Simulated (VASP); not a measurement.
## PtSe: band edges, masses and strain

Wanted: where the band edges of PtSe lie, how heavy the carriers are and how strain moves the gap. The cell is generated by rule, not measured, and may not be a known phase.

Method: PBEsol; plane waves and PAW (Pt, Se), in the first sound run; inputs show where later runs differ, in VASP 6.6.1.

The structure was built from a prototype and need not be the compound's stable phase.

### Step 1. Starting point

Symmetry: Fm-3m, No. 225, cubic system. The conventional cell has a = 5.460 Å, b = 5.460 Å, c = 5.460 Å, α = 90.00°, β = 90.00°, γ = 90.00°. Pt has 6 Se at 2.73 Å nearest. Nearest to Se lie 6 Pt at 2.73 Å. Farther neighbours and most contacts between anions are not listed.

Coordinates:

```cif
data_structure
_symmetry_space_group_name_H-M 'P 1'
_symmetry_Int_Tables_number 1
_cell_length_a 3.8608
_cell_length_b 3.8608
_cell_length_c 3.8608
_cell_angle_alpha 60.000
_cell_angle_beta 60.000
_cell_angle_gamma 60.000
_cell_volume 40.69
loop_
_atom_site_label
_atom_site_type_symbol
_atom_site_fract_x
_atom_site_fract_y
_atom_site_fract_z
_atom_site_occupancy
Pt1 Pt 0.00000 0.00000 0.00000 1
Se2 Se 0.50000 0.50000 0.50000 1
```

### Step 2. Relaxation of the atoms

The cell is kept as given; the atoms are relaxed first, so that no residual force shifts the band edges.

Input file INCAR:

```
SYSTEM = PtSe
PREC = Accurate
ENCUT = 400
EDIFF = 1E-06
NELM = 100
ISMEAR = 0
SIGMA = 0.02
LREAL = .FALSE.
ALGO = Normal
GGA = PS
NBANDS = 14
LASPH = .TRUE.
LORBIT = 11
LWAVE = .FALSE.
LCHARG = .FALSE.
KPAR = 4
IBRION = 2
NSW = 40
ISIF = 2
EDIFFG = -0.005
```

Input file POSCAR:

```
PtSe
1.0
    0.0000000000      2.7300000000      2.7300000000
    2.7300000000      0.0000000000      2.7300000000
    2.7300000000      2.7300000000      0.0000000000
Pt Se
1 1
Direct
    0.0000000000      0.0000000000      0.0000000000
    0.5000000000      0.5000000000      0.5000000000
```

Input file KPOINTS:

```
Automatic mesh
0
Gamma
8 8 8
0 0 0
```

Potentials, in the order of the species: Pt and Se (PBE family, release 64).

On the command line:

```
> mpirun -np 4 vasp_std
```

What it wrote:

```text
[banner, memory and clock lines left out]
running    4 mpi-ranks, on    1 nodes
 distrk:  each k-point on    1 cores,    4 groups
 distr:  one band on    1 cores,    1 groups

 POSCAR found type information on POSCAR PtSe
 POSCAR found :  2 types and       2 ions
|                                                                             |
|               ----> ADVICE to this user running VASP <----                  |
|                                                                             |
|     You enforced a specific xc type in the INCAR file but a different       |
|     [... a line on the potential file left out ...]
|     I HOPE YOU KNOW WHAT YOU ARE DOING!                                     |
|                                                                             |

 LDA part: xc-table for (Slater+PW92), standard interpolation
 POSCAR, INCAR and KPOINTS ok, starting setup
 FFT: planning ... GRIDC
 FFT: planning ... GRID_SOFT
 FFT: planning ... GRID
 WAVECAR not read
 entering main loop
       N       E                     dE             d eps       ncg     rms          rms(c)
DAV:   1     0.531423633132E+02    0.53142E+02   -0.62074E+03   892   0.799E+02
DAV:   2    -0.923949774227E+01   -0.62382E+02   -0.56270E+02  1016   0.170E+02
DAV:   3    -0.108481811934E+02   -0.16087E+01   -0.15976E+01   950   0.277E+01
DAV:   4    -0.108564367502E+02   -0.82556E-02   -0.82549E-02  1010   0.225E+00
DAV:   5    -0.108565347283E+02   -0.97978E-04   -0.97977E-04   962   0.251E-01    0.733E+00
DAV:   6    -0.106462738844E+02    0.21026E+00   -0.84977E-01   824   0.807E+00    0.428E+00
DAV:   7    -0.106209130350E+02    0.25361E-01   -0.51764E-02   824   0.231E+00    0.243E+00
DAV:   8    -0.106170657143E+02    0.38473E-02   -0.23482E-02   916   0.113E+00    0.344E-01
DAV:   9    -0.106166622097E+02    0.40350E-03   -0.13185E-03   872   0.252E-01    0.622E-02
DAV:  10    -0.106166162770E+02    0.45933E-04   -0.27928E-04   962   0.150E-01    0.127E-02
DAV:  11    -0.106166179461E+02   -0.16692E-05   -0.52903E-06   948   0.205E-02    0.464E-03
DAV:  12    -0.106166176057E+02    0.34048E-06   -0.46395E-07   496   0.593E-03
   1 F= -.10616618E+02 E0= -.10616427E+02  d E =-.106166E+02
 curvature:   0.00 expect dE= 0.000E+00 dE for cont linesearch  0.000E+00
 trial: gam= 0.00000 g(F)=  0.628E-61 g(S)=  0.000E+00 ort = 0.000E+00 (trialstep = 0.100E+01)
 search vector abs. value=  0.100E-09
 reached required accuracy - stopping structural energy minimisation
```

It took 4 s on 4 MPI ranks of AMD EPYC 9R45, shared host; peak memory 0.54 GiB; 14 s of CPU time.

The logs omit lines about the potential files and the build; timing stands in the text.

Parts of OUTCAR (step 2):

```text
ion  position               nearest neighbor table
   1  0.000  0.000  0.000-   2 2.73   2 2.73   2 2.73   2 2.73   2 2.73   2 2.73
   2  0.500  0.500  0.500-   1 2.73   1 2.73   1 2.73   1 2.73   1 2.73   1 2.73

  LATTYP: Found a face centered cubic cell.
 ALAT       =     5.4600000000

 Subroutine GETGRP returns: Found 48 space group operations
 (whereof 48 operations were pure point group operations)

The static configuration has the point symmetry O_h .

 Found     29 irreducible k-points:

   k-points           NKPTS =     29   k-points in BZ     NKDIM =     29   number of bands    NBANDS=     14

   dimension x,y,z NGX =    28 NGY =   28 NGZ =   28
   dimension x,y,z NGXF=    56 NGYF=   56 NGZF=   56

   ENCUT  =  400.0 eV  29.40 Ry    5.42 a.u.   6.30  6.30  6.30*2*pi/ulx,y,z

   NELECT =      16.0000    total number of electrons

 k-points in reciprocal lattice and weights: Automatic mesh
   0.00000000  0.00000000  0.00000000       0.002
   0.12500000  0.00000000  0.00000000       0.016
   0.25000000  0.00000000  0.00000000       0.016
   0.37500000  0.00000000  0.00000000       0.016
   0.50000000  0.00000000  0.00000000       0.008
   0.12500000  0.12500000  0.00000000       0.012
   0.25000000  0.12500000  0.00000000       0.047
   0.37500000  0.12500000  0.00000000       0.047
   0.50000000  0.12500000  0.00000000       0.047
[...]
-0.37500000  0.50000000  0.12500000       0.023
  -0.25000000  0.50000000  0.25000000       0.012

 average (electrostatic) potential at core
       1 -67.1652       2 -53.0310

 E-fermi :   6.0529

 k-point     1 :       0.0000    0.0000    0.0000
  band No.  band energies     occupation
    ...
      5       3.3592      2.00000
      6       3.3592      2.00000
      7       4.7297      2.00000
      8       4.7297      2.00000
      9       4.7297      2.00000
     10       6.7345      0.00000
     11      15.9132      0.00000
     12      17.0561      0.00000
     13      17.0561      0.00000
     14      17.0561      0.00000

 k-point     2 :       0.1250    0.0000    0.0000
  band No.  band energies     occupation
    ...
      5       3.4603      2.00000
      6       3.4603      2.00000
      7       4.1436      2.00000
      8       5.5264      2.00000
      9       5.5264      2.00000
     10       8.1067      0.00000
     11      14.7684      0.00000
     12      16.2715      0.00000
     13      16.2715      0.00000
     14      16.9201      0.00000

 k-point     3 :       0.2500    0.0000    0.0000
  band No.  band energies     occupation
    ...
      3       1.9217      2.00000
      4       1.9217      2.00000
      5       3.7364      2.00000
      6       3.7364      2.00000
      7       4.1614      2.00000
      8       6.7967      0.00000
      9       6.7967      0.00000
     10       9.7584      0.00000
     11      13.1550      0.00000
     12      14.4757      0.00000
    ...

  Total       -3.8969861     -3.8969861     -3.8969861      0.0000000      0.0000000      0.0000000
  in kB     -153.4339626   -153.4339626   -153.4339626      0.0000000      0.0000000      0.0000000
  external PRESSURE =    -153.4339626 kB  Pullay stress =       0.0000000 kB

  energy-cutoff  :      400.00
  volume of cell :       40.69
      direct lattice vectors                 reciprocal lattice vectors
     0.000000000  2.730000000  2.730000000    -0.183150183  0.183150183  0.183150183
     2.730000000  0.000000000  2.730000000     0.183150183 -0.183150183  0.183150183
     2.730000000  2.730000000  0.000000000     0.183150183  0.183150183 -0.183150183

 POSITION                                       TOTAL-FORCE (eV/Angst)
 -----------------------------------------------------------------------------------
      0.00000      0.00000      0.00000        -0.000000     -0.000000     -0.000000
      2.73000      2.73000      2.73000         0.000000      0.000000      0.000000
 -----------------------------------------------------------------------------------
    total drift:                               -0.000000      0.000000      0.000000

  FREE ENERGIE OF THE ION-ELECTRON SYSTEM (eV)
  ---------------------------------------------------
  free  energy   TOTEN  =       -10.6166176057 eV

  energy  without entropy=      -10.6162372895  energy(sigma->0) =      -10.61642745

 reached required accuracy - stopping structural energy minimisation

 total charge
# of ion       s       p       d       tot
------------------------------------------
    1        0.581   0.313   8.112   9.005
    2        1.479   2.106   0.075   3.660
--------------------------------------------------
tot          2.060   2.419   8.186  12.665

[... 3 further parts left out ...]
```

The k-mesh is coarse for a metal. The PAW data sets were made with PBE, which is usual practice but a small mismatch for other functionals. The run keeps the 48 symmetry operations of its start, so it cannot find a distortion of lower symmetry.

The forces vanish from the start, and no atom moves.

This step gave:

* SCF cycles: 12
* electrons: 16
* bands: 14
* irreducible k-points: 29
* symmetry operations: 48
* free energy (TOTEN): -10.62 eV
* energy at zero smearing: -10.62 eV
* Fermi energy: 6.053 eV
* pressure: -15.34 GPa
* metallic: yes

### Step 3. Bands on a dense mesh

A dense even mesh and a path are solved together, since either alone can miss a band edge.

Edit INCAR of step 2 so:

```diff
@@ -10,3 +10,3 @@
 GGA = PS
-NBANDS = 14
+NBANDS = 20
 LASPH = .TRUE.
@@ -16,5 +16,2 @@
 KPAR = 4
-IBRION = 2
-NSW = 40
 ISIF = 2
-EDIFFG = -0.005
```

POSCAR is that of step 2.

Input file KPOINTS:

```
Automatic mesh
0
Gamma
12 12 12
0 0 0
```

Input file KPOINTS_OPT:

```
Line mode
24
Line-mode
Reciprocal
  0.00000000   0.00000000   0.00000000 GAMMA
  0.50000000   0.00000000   0.50000000 X

  0.50000000   0.00000000   0.50000000 X
  0.50000000   0.25000000   0.75000000 W

  0.50000000   0.25000000   0.75000000 W
  0.37500000   0.37500000   0.75000000 K

  0.37500000   0.37500000   0.75000000 K
  0.00000000   0.00000000   0.00000000 GAMMA

  0.00000000   0.00000000   0.00000000 GAMMA
  0.50000000   0.50000000   0.50000000 L

  0.50000000   0.50000000   0.50000000 L
  0.62500000   0.25000000   0.62500000 U

  0.62500000   0.25000000   0.62500000 U
  0.50000000   0.25000000   0.75000000 W

  0.50000000   0.25000000   0.75000000 W
  0.50000000   0.50000000   0.50000000 L

  0.50000000   0.50000000   0.50000000 L
  0.37500000   0.37500000   0.75000000 K

  0.62500000   0.25000000   0.62500000 U
  0.50000000   0.00000000   0.50000000 X
```

On the command line:

```
> mpirun -np 4 vasp_std
```

What it wrote:

```text
[banner, memory and clock lines left out]
running    4 mpi-ranks, on    1 nodes
 distrk:  each k-point on    1 cores,    4 groups
 distr:  one band on    1 cores,    1 groups

 POSCAR found type information on POSCAR PtSe
 POSCAR found :  2 types and       2 ions
 [... a notice as in an earlier step ...]

 LDA part: xc-table for (Slater+PW92), standard interpolation
 POSCAR, INCAR and KPOINTS ok, starting setup
 FFT: planning ... GRIDC
 FFT: planning ... GRID_SOFT
 FFT: planning ... GRID
 WAVECAR not read
 entering main loop
       N       E                     dE             d eps       ncg     rms          rms(c)
DAV:   1     0.574185317905E+02    0.57419E+02   -0.57906E+03  3016   0.564E+02
DAV:   2    -0.892616991823E+01   -0.66345E+02   -0.60311E+02  3368   0.141E+02
DAV:   3    -0.108294955038E+02   -0.19033E+01   -0.18791E+01  3432   0.226E+01
DAV:   4    -0.108398717247E+02   -0.10376E-01   -0.10375E-01  3236   0.185E+00
DAV:   5    -0.108399877212E+02   -0.11600E-03   -0.11600E-03  3420   0.202E-01    0.740E+00
DAV:   6    -0.106421413937E+02    0.19785E+00   -0.60123E-01  3120   0.564E+00    0.440E+00
DAV:   7    -0.106114618295E+02    0.30680E-01   -0.49017E-02  3048   0.177E+00    0.253E+00
DAV:   8    -0.106073287170E+02    0.41331E-02   -0.20828E-02  3200   0.854E-01    0.370E-01
DAV:   9    -0.106069431153E+02    0.38560E-03   -0.12495E-03  3056   0.194E-01    0.615E-02
DAV:  10    -0.106068671077E+02    0.76008E-04   -0.26294E-04  3200   0.117E-01    0.126E-02
DAV:  11    -0.106068689477E+02   -0.18400E-05   -0.95080E-06  3248   0.197E-02    0.580E-03
DAV:  12    -0.106068685534E+02    0.39429E-06   -0.76099E-07  1932   0.615E-03
   1 F= -.10606869E+02 E0= -.10606704E+02  d E =-.328697E-03
 Start KPOINTS_OPT (optional k-point list driver)
k-point batch [1-72\240]
       N       E                     dE             ncg
DAV:   1     0.683582662790E+04   -0.24930E+05     2984
DAV:   2     0.229026731429E+04   -0.45456E+04     3336
DAV:   3     0.216616864145E+04   -0.12410E+03     3548
DAV:   4     0.216539715076E+04   -0.77149E+00     3348
DAV:   5     0.216538694482E+04   -0.10206E-01     3484
DAV:   6     0.216538676905E+04   -0.17578E-03     3496
DAV:   7     0.216538676619E+04   -0.28581E-05     2964
DAV:   8     0.216538676588E+04   -0.30684E-06     2316
[...]
k-point batch [217-240\240]
       N       E                     dE             ncg
DAV:   1     0.258256820537E+05   -0.10620E+05      992
DAV:   2     0.242769627024E+05   -0.15487E+04     1116
DAV:   3     0.242322721216E+05   -0.44691E+02     1244
DAV:   4     0.242319884499E+05   -0.28367E+00     1128
DAV:   5     0.242319848454E+05   -0.36045E-02     1256
DAV:   6     0.242319847844E+05   -0.60973E-04     1192
DAV:   7     0.242319847835E+05   -0.98963E-06     1072
```

It took 22 s on 4 MPI ranks; peak memory 0.73 GiB; 85 s of CPU time.

From OUTCAR (step 3):

```text
The static configuration has the point symmetry O_h .

 Found     72 irreducible k-points:

   k-points           NKPTS =     72   k-points in BZ     NKDIM =     72   number of bands    NBANDS=     20

   NELECT =      16.0000    total number of electrons

 E-fermi :   5.9112

 k-point     1 :       0.0000    0.0000    0.0000
  band No.  band energies     occupation
    ...
      5       3.3741      2.00000
      6       3.3741      2.00000
      7       4.7185      2.00000
      8       4.7185      2.00000
      9       4.7185      2.00000
     10       6.7322      0.00000
     11      15.9084      0.00000
     12      17.0557      0.00000
     13      17.0557      0.00000
     14      17.0557      0.00000
    ...

 k-point     2 :       0.0833    0.0000    0.0000
  band No.  band energies     occupation
    ...
      5       3.4174      2.00000
      6       3.4174      2.00000
      7       4.3032      2.00000
      8       5.1425      2.00000
      9       5.1425      2.00000
     10       7.4798      0.00000
     11      15.3434      0.00000
     12      16.7256      0.00000
     13      16.7256      0.00000
     14      16.9354      0.00000
    ...

  Total       -3.8258642     -3.8258642     -3.8258642      0.0000000     -0.0000000      0.0000000
  in kB     -150.6337172   -150.6337172   -150.6337172      0.0000000     -0.0000000      0.0000000
  external PRESSURE =    -150.6337172 kB  Pullay stress =       0.0000000 kB

 POSITION                                       TOTAL-FORCE (eV/Angst)
 -----------------------------------------------------------------------------------
      0.00000      0.00000      0.00000        -0.000000      0.000000      0.000000
      2.73000      2.73000      2.73000         0.000000     -0.000000      0.000000
 -----------------------------------------------------------------------------------
    total drift:                               -0.000000      0.000000      0.000000

  FREE ENERGIE OF THE ION-ELECTRON SYSTEM (eV)
  ---------------------------------------------------
  free  energy   TOTEN  =       -10.6068685534 eV

  energy  without entropy=      -10.6065398561  energy(sigma->0) =      -10.60670420

 total charge
# of ion       s       p       d       tot
------------------------------------------
    1        0.578   0.312   8.119   9.009
    2        1.484   2.099   0.075   3.657
--------------------------------------------------
tot          2.061   2.411   8.194  12.666

[... 6 parts as in an earlier step ...]

[... 6 further parts left out ...]
```

This step gave:

- bands: 20
- irreducible k-points: 72
- free energy (TOTEN): -10.61 eV
- energy at zero smearing: -10.61 eV
- Fermi energy: 5.911 eV
- pressure: -15.06 GPa

Electronic bands along the path, in eV, zero at the Fermi level; # counts the bands kept:

```csv
point,#5,#6,#7,#8,#9,#10,#11
Γ,-2.54,-1.19,-1.19,-1.19,0.82,10.00,11.14
0.52 of the way,-2.37,-0.77,-0.77,-0.71,3.73,7.57,8.58
X,-2.18,-1.42,-1.42,-1.05,0.04,8.24,10.79
0.48 of the way,-1.58,-1.42,-1.38,-1.11,1.81,8.10,9.87
W,-1.46,-1.42,-1.38,-1.24,4.54,7.43,8.46
0.52 of the way,-1.54,-1.23,-1.22,-0.60,3.47,7.65,8.97
K,-1.57,-1.19,-1.16,0.06,2.54,7.64,9.23
0.48 of the way,-1.93,-1.34,-0.63,2.15,5.07,6.27,7.72
Γ,-2.54,-1.19,-1.19,-1.19,0.82,10.00,11.14
0.48 of the way,-2.19,-1.75,0.78,0.78,3.75,7.33,8.72
L,-1.71,-1.33,2.58,2.58,3.42,6.31,6.31
0.48 of the way,-1.69,-1.42,0.65,1.62,4.13,5.85,7.74
U,-1.57,-1.19,-1.16,0.06,2.54,7.64,9.23
0.52 of the way,-1.53,-1.24,-1.22,-0.68,3.60,7.64,8.93
W,-1.46,-1.42,-1.38,-1.24,4.54,7.43,8.46
0.48 of the way,-1.75,-1.43,0.28,0.75,4.87,5.48,8.38
L,-1.71,-1.33,2.58,2.58,3.42,6.31,6.31
0.48 of the way,-1.69,-1.42,0.65,1.62,4.13,5.85,7.74
K,-1.57,-1.19,-1.16,0.06,2.54,7.64,9.23
jump to U,-1.57,-1.19,-1.16,0.06,2.54,7.64,9.23
0.52 of the way,-1.46,-1.36,-1.30,-1.08,0.90,8.11,10.30
X,-2.18,-1.42,-1.42,-1.05,0.04,8.24,10.79
```

Of the projections kept (Pt, Se), the largest for each band there; the rest of the weight can lie on other orbitals:

```
point       #5       #6       #7       #8       #9      #10      #11
    Γ  Pt 0.99  Se 0.93  Se 0.93  Se 0.93  Pt 0.59        -  Pt 0.53
    X  Pt 0.98  Pt 1.00  Pt 1.00  Pt 0.94  Pt 0.84  Pt 0.75  Se 0.80
    W  Pt 0.86  Pt 1.00  Pt 0.94  Pt 0.93  Pt 0.54  Pt 0.74  Se 0.64
    K  Pt 1.00  Pt 0.94  Pt 0.93  Pt 0.68  Pt 0.69  Pt 0.50  Se 0.79
    Γ  Pt 0.99  Se 0.93  Se 0.93  Se 0.93  Pt 0.59        -  Pt 0.53
    L  Pt 1.00  Pt 0.96  Pt 0.54  Pt 0.54  Pt 0.55  Pt 0.71  Pt 0.71
```

At -15.1 GPa the cell is away from the equilibrium volume of this level: left free, it would shrink.

(Part 1 of 3 ends here.)

[Lines on the potential files, build, host, timing and source positions are cut from VASP's logs without a mark.]

[Logs are printed without paths, hosts, clocks, repeated set-up lines and the standing remarks that a program may print on its own settings, such as how far it seeks lower states.]

[Hosts, paths, dates, database ids (printed as entryN), source tags and the programs' standing remarks are cut or masked in the printed files.]

[In band tables of VASP the shares of atoms and orbitals are scaled to a sum of 1 inside the atoms' spheres.]
